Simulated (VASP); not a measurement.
# AgF (F-43m) in VASP: single point with r2SCAN

Aim: the single point of AgF with r2SCAN.

All numbers are computed with VASP 6.6.1; they aren't measurements. Logs are shortened: lines on timing, memory, paths and dates and some standing lists are left out, and cuts for length are marked.

## 1. The cell of the first run

Symmetry: F-43m, No. 216, cubic system. The conventional cell has a = 5.425 Å, b = 5.425 Å, c = 5.425 Å, α = 90.00°, β = 90.00°, γ = 90.00°. Ag (site symmetry -43m) has 4 F at 2.35 Å within 3.1 Å. F (site symmetry -43m) has 4 Ag at 2.35 Å within 3.1 Å.

## 2. Single point, r2SCAN (strain +1.4%)

File POSCAR:

```
AgF
1.0
    0.0000000000      2.7126896868      2.7126896868
    2.7126896868      0.0000000000      2.7126896868
    2.7126896868      2.7126896868      0.0000000000
Ag F
1 1
Direct
    0.0000000000      0.0000000000      0.0000000000
    0.2500000000      0.2500000000      0.2500000000
```

File INCAR.step1:

```
PREC = Accurate
ENCUT = 770
ISMEAR = 0
SIGMA = 0.01
LREAL = False
LASPH = True
NELM = 120
NBANDS = 20
GGA = PE
ALGO = Normal
EDIFF = 1E-5
LWAVE = True
LCHARG = False
GGA_COMPAT = False
```

File INCAR.step2:

```
PREC = Accurate
ENCUT = 770
EDIFF = 1E-6
ISMEAR = 0
SIGMA = 0.01
LREAL = False
LASPH = True
NELM = 120
ALGO = Normal
ISIF = 2
LWAVE = False
LCHARG = False
METAGGA = R2SCAN
LMIXTAU = True
NBANDS = 20
ISTART = 1
GGA_COMPAT = False
```

File KPOINTS:

```
regular mesh
0
Gamma
  8 8 8
```

Potentials or basis: VASP PAW PBE potentials, release 64 (Ag_sv_GW, F).

Run with:

```console
> cat potpaw_PBE.64/Ag_sv_GW/POTCAR potpaw_PBE.64/F/POTCAR > POTCAR
> cp INCAR.step1 INCAR
> mpirun -np 1 vasp_std > vasp.out
> cp INCAR.step2 INCAR
> mpirun -np 1 vasp_std > vasp.out
```

OUTCAR:

```text
PREC = Accurate
   ENCUT = 770
   EDIFF = 1E-6
   ISMEAR = 0
   LREAL = False
   LASPH = True
   NELM = 120
   ISIF = 2
   METAGGA = R2SCAN
   ISTART = 1

 ion  position               nearest neighbor table
   1  0.000  0.000  0.000-
   2  0.250  0.250  0.250-

  LATTYP: Found a face centered cubic cell.
 ALAT       =     5.4253793736

  Lattice vectors:

 A1 = (   0.0000000000,   2.7126896868,   2.7126896868)
 A2 = (   2.7126896868,   0.0000000000,   2.7126896868)
 A3 = (   2.7126896868,   2.7126896868,   0.0000000000)

Analysis of symmetry for initial positions (statically):
=====================================================================
 Subroutine PRICEL returns:
 Original cell was already a primitive cell.

 Routine SETGRP: Setting up the symmetry group for a
 face centered cubic supercell.

 Subroutine GETGRP returns: Found 24 space group operations
 (whereof 24 operations were pure point group operations)
 out of a pool of 48 trial point group operations.

The static configuration has the point symmetry T_d .

Analysis of symmetry for dynamics (positions and initial velocities):
=====================================================================
 Subroutine PRICEL returns:
 Original cell was already a primitive cell.

 Routine SETGRP: Setting up the symmetry group for a
 face centered cubic supercell.

 Subroutine GETGRP returns: Found 24 space group operations
 (whereof 24 operations were pure point group operations)
 out of a pool of 48 trial point group operations.

The dynamic configuration has the point symmetry T_d .

 Subroutine INISYM returns: Found 24 space group operations
 (whereof 24 operations are pure point group operations),
 and found     1 'primitive' translations

----------------------------------------------------------------------------------------

                                     Primitive cell

  volume of cell :      39.9237

  direct lattice vectors                    reciprocal lattice vectors
     0.000000000  2.712689687  2.712689687    -0.184318908  0.184318908  0.184318908
     2.712689687  0.000000000  2.712689687     0.184318908 -0.184318908  0.184318908
     2.712689687  2.712689687  0.000000000     0.184318908  0.184318908 -0.184318908

  length of vectors
     3.836322546  3.836322546  3.836322546     0.319249713  0.319249713  0.319249713

  position of ions in fractional coordinates (direct lattice)
     0.000000000  0.000000000  0.000000000
     0.250000000  0.250000000  0.250000000

  ion indices of the primitive-cell ions
   primitive index   ion index
                 1           1
                 2           2

----------------------------------------------------------------------------------------

 KPOINTS: regular mesh

Automatic generation of k-mesh.
 Grid dimensions read from file:
 generate k-points for:    8    8    8

 Generating k-lattice:

  Cartesian coordinates                     Fractional coordinates (reciprocal lattice)
    -0.023039863  0.023039863  0.023039863     0.125000000  0.000000000  0.000000000
     0.023039863 -0.023039863  0.023039863     0.000000000  0.125000000  0.000000000
     0.023039863  0.023039863 -0.023039863     0.000000000  0.000000000  0.125000000

  Length of vectors
     0.039906214  0.039906214  0.039906214

  Shift w.r.t. Gamma in fractional coordinates (k-lattice)
     0.000000000  0.000000000  0.000000000

 Subroutine IBZKPT returns following result:
 ===========================================

 Found     29 irreducible k-points:

 Following reciprocal coordinates:
            Coordinates               Weight
  0.000000  0.000000  0.000000      1.000000
  0.125000  0.000000  0.000000      8.000000
  0.250000  0.000000  0.000000      8.000000
  0.375000  0.000000  0.000000      8.000000
  0.500000  0.000000  0.000000      4.000000
  0.125000  0.125000  0.000000      6.000000
[... 16 lines left out ...]
  0.500000  0.250000  0.125000     48.000000
 -0.375000  0.250000  0.125000     24.000000
 [... further k-points ...]
   k-points           NKPTS =     29   k-points in BZ     NKDIM =     29   number of bands    NBANDS=     20
   number of dos      NEDOS =    301   number of ions     NIONS =      2
   total plane-waves  NPLWV =  46656
   dimension x,y,z NGX =    36 NGY =   36 NGZ =   36
   dimension x,y,z NGXF=    72 NGYF=   72 NGZF=   72
   ions per type =               1   1
   NGX,Y,Z   is equivalent  to a cutoff of  15.60, 15.60, 15.60 a.u.
   NGXF,Y,Z  is equivalent  to a cutoff of  31.20, 31.20, 31.20 a.u.
 SYSTEM =  unknown system
   PREC   = accura    normal or accurate (medium, high low for compatibility)
   ISTART =      1    job   : 0-new  1-cont  2-samecut
   ICHARG =      0    charge: 1-file 2-atom 10-const
   ISPIN  =      1    spin polarized calculation?
   LNONCOLLINEAR =      F non collinear calculations
   LSORBIT =      F    spin-orbit coupling
   LASPH  =      T    aspherical Exc in radial PAW
   ENCUT  =  770.0 eV  56.59 Ry    7.52 a.u.   8.68  8.68  8.68*2*pi/ulx,y,z
   NELM   =    120;   NELMIN=  2; NELMDL=  0     # of ELM steps
   EDIFF  = 0.1E-05   stopping-criterion for ELM
   LREAL  =      F    real-space projection
[... 7 lines left out ...]
   TEBEG  =    0.0;   TEEND  =   0.0 temperature during run
   PSTRESS=    0.0 pullay stress
   NELECT =      26.0000    total number of electrons
   NUPDOWN=      -1.0000    fix difference up-down
   EMIN   =  10.00;   EMAX   =-10.00  energy-range for DOS
   EFERMI =   0.00;   METHOD = LEGACY
   ISMEAR =     0;   SIGMA  =   0.01  broadening in eV -4-tet -1-fermi 0-gaus
   EFERMI_NEDOS =   21; number of points for ismear=-14 and -15
   IALGO  =     38    algorithm
   IMIX   =      4    mixing-type and parameters
     AMIX     =   0.40;   BMIX     =  1.00
     AMIX_MAG =   1.60;   BMIX_MAG =  1.00
  volume/ion in A,a.u.               =      19.96       134.71
  Fermi-wavevector in a.u.,A,eV,Ry     =   1.419022  2.681563 27.397015  2.013624
  Thomas-Fermi vector in A             =   2.540086
   LORBIT       =      0    0 simple, 1 ext, 2 COOP (PROOUT), +10 PAW based schemes
   METAGGA = R2SCAN    functional components
   LHFCALC =     F    Hartree Fock is set to
   AEXX    =    0.0000 exact exchange contribution
   IVDW    =     0    specifies the selected vdW correction
   LEPSILON=     F    determine dielectric tensor
   LRPA    =     F    only Hartree local field effects (RPA)
 non-spin polarized calculation
 Gauss-broadening in eV      SIGMA  =   0.01
  energy-cutoff  :      770.00
  volume of cell :       39.92
 maximum number of plane-waves:      1964
   NGX = 17   NGY = 17   NGZ = 17

 number of electron      26.0000002 magnetization

 Free energy of the ion-electron system (eV)
  ---------------------------------------------------
  ext. energy  EPLUGINS =         0.00000000
  ---------------------------------------------------
  free energy    TOTEN  =       -24.38676335 eV

  energy without entropy =      -24.38676335  energy(sigma->0) =      -24.38676335

 E-fermi :   0.2217     XC(G=0):  -9.5064

 val. band max:       -0.0447753107   @ k =   0.0000   0.0000   0.0000
 cond. band min:       0.4936171264   @ k =   0.0000   0.0000   0.0000
 fundamental gap:      0.5383924371
 Fermi energy:         0.2217250809

 k-point     1 :       0.0000    0.0000    0.0000
  band No.  band energies     occupation
      1     -91.2384      2.00000
      2     -53.9303      2.00000
      3     -53.9303      2.00000
      4     -53.9303      2.00000
      5     -22.9777      2.00000
      6      -4.1936      2.00000
[... 12 lines left out ...]
     19      17.9665      0.00000
     20      17.9665      0.00000

 k-point     2 :       0.1250    0.0000    0.0000
  band No.  band energies     occupation
      1     -91.2383      2.00000
      2     -53.9309      2.00000
      3     -53.9304      2.00000
      4     -53.9304      2.00000
      5     -22.9705      2.00000
      6      -4.2279      2.00000
[... 12 lines left out ...]
     19      17.7401      0.00000
     20      17.7401      0.00000

 k-point     3 :       0.2500    0.0000    0.0000
  band No.  band energies     occupation
      1     -91.2383      2.00000
      2     -53.9324      2.00000
      3     -53.9306      2.00000
      4     -53.9306      2.00000
      5     -22.9531      2.00000
      6      -4.2536      2.00000
[... 12 lines left out ...]
     19      17.5162      0.00000
     20      17.5162      0.00000

 k-point     4 :       0.3750    0.0000    0.0000
  band No.  band energies     occupation
      1     -91.2382      2.00000
      2     -53.9339      2.00000
      3     -53.9309      2.00000
      4     -53.9309      2.00000
      5     -22.9358      2.00000
      6      -4.2008      2.00000
[... 12 lines left out ...]
     19      17.6044      0.00000
     20      17.6044      0.00000

 k-point     5 :       0.5000    0.0000    0.0000
  band No.  band energies     occupation
      1     -91.2382      2.00000
      2     -53.9346      2.00000
      3     -53.9310      2.00000
      4     -53.9310      2.00000
      5     -22.9287      2.00000
      6      -4.1527      2.00000
[... 12 lines left out ...]
     19      17.7070      0.00000
     20      17.7070      0.00000

 k-point     6 :       0.1250    0.1250    0.0000
  band No.  band energies     occupation
      1     -91.2383      2.00000
      2     -53.9309      2.00000
      3     -53.9305      2.00000
      4     -53.9305      2.00000
      5     -22.9681      2.00000
      6      -4.2652      2.00000
[... 12 lines left out ...]
     19      19.0394      0.00000
     20      19.0401      0.00000

 k-point     7 :       0.2500    0.1250    0.0000
  band No.  band energies     occupation
      1     -91.2383      2.00000
      2     -53.9321      2.00000
      3     -53.9308      2.00000
      4     -53.9307      2.00000
      5     -22.9541      2.00000
      6      -4.2995      2.00000
[... 12 lines left out ...]
     19      18.1211      0.00000
     20      19.2630      0.00000
[... 277 lines left out ...]
 k-point    20 :      -0.3750    0.3750    0.0000
  band No.  band energies     occupation
      1     -91.2382      2.00000
      2     -53.9339      2.00000
      3     -53.9327      2.00000
      4     -53.9316      2.00000
      5     -22.9145      2.00000
      6      -4.2458      2.00000
[... 12 lines left out ...]
     19      18.9296      0.00000
     20      21.1082      0.00000

 k-point    21 :       0.5000    0.5000    0.0000
  band No.  band energies     occupation
      1     -91.2382      2.00000
      2     -53.9346      2.00000
      3     -53.9320      2.00000
      4     -53.9320      2.00000
      5     -22.9132      2.00000
      6      -4.4028      2.00000
[... 12 lines left out ...]
     19      16.6773      0.00000
     20      21.8265      0.00000

 k-point    22 :       0.3750    0.2500    0.1250
  band No.  band energies     occupation
      1     -91.2382      2.00000
      2     -53.9329      2.00000
      3     -53.9314      2.00000
      4     -53.9309      2.00000
      5     -22.9403      2.00000
      6      -4.2942      2.00000
[... 12 lines left out ...]
     19      18.2861      0.00000
     20      19.2071      0.00000

 k-point    23 :       0.5000    0.2500    0.1250
  band No.  band energies     occupation
      1     -91.2382      2.00000
      2     -53.9337      2.00000
      3     -53.9319      2.00000
      4     -53.9312      2.00000
      5     -22.9266      2.00000
      6      -4.1976      2.00000
[... 12 lines left out ...]
     19      17.8904      0.00000
     20      19.5859      0.00000

 k-point    24 :      -0.3750    0.2500    0.1250
  band No.  band energies     occupation
      1     -91.2382      2.00000
      2     -53.9341      2.00000
      3     -53.9321      2.00000
      4     -53.9313      2.00000
      5     -22.9209      2.00000
      6      -4.1235      2.00000
[... 12 lines left out ...]
     19      17.7339      0.00000
     20      20.2773      0.00000

 [... further k-points ...]

------------------------ aborting loop because EDIFF is reached ----------------------------------------

  FORCE on cell =-STRESS in cart. coord.  units (eV):
  Direction    XX          YY          ZZ          XY          YZ          ZX
  --------------------------------------------------------------------------------------
  -------------------------------------------------------------------------------------
  Total       -0.5369315     -0.5369315     -0.5369315      0.0000000      0.0000000      0.0000000
  in kB      -21.5476125    -21.5476125    -21.5476125      0.0000000      0.0000000      0.0000000
  external PRESSURE =     -21.5476125 kB  Pullay stress =       0.0000000 kB

 VOLUME and BASIS-vectors are now :
 -----------------------------------------------------------------------------
  energy-cutoff  :      770.00
  volume of cell :       39.92
      direct lattice vectors                 reciprocal lattice vectors
     0.000000000  2.712689687  2.712689687    -0.184318908  0.184318908  0.184318908
     2.712689687  0.000000000  2.712689687     0.184318908 -0.184318908  0.184318908
     2.712689687  2.712689687  0.000000000     0.184318908  0.184318908 -0.184318908

 POSITION                                       TOTAL-FORCE (eV/Angst)
 -----------------------------------------------------------------------------------
      0.00000      0.00000      0.00000        -0.000000     -0.000000     -0.000000
      1.35634      1.35634      1.35634         0.000000      0.000000      0.000000
 -----------------------------------------------------------------------------------
    total drift:                                0.000000      0.000000     -0.000000

  FREE ENERGIE OF THE ION-ELECTRON SYSTEM (eV)
  ---------------------------------------------------
  free  energy   TOTEN  =       -24.3867633514 eV

  energy  without entropy=      -24.3867633514  energy(sigma->0) =      -24.38676335
```

Run time: 3.1 min. Hardware: 1 thread of AMD EPYC 7R13 (Zen 3), shared host; peak memory 0.23 GiB.

Results:

| Property | Result |
| --- | --- |
| Free energy | -24.3868 eV |
| Pressure | -2.2 GPa |
| Band gap on the k mesh | 0.54 eV |

Caveat: the cell differs from its parent crystal (strain +1.4%); the structure was generated, so it needn't be the stable form of AgF; semilocal functionals underestimate gaps, and a narrow one can read as zero; the PAW data sets were made with another functional, which shifts forces and pressure a little. A k mesh can miss the band edges.
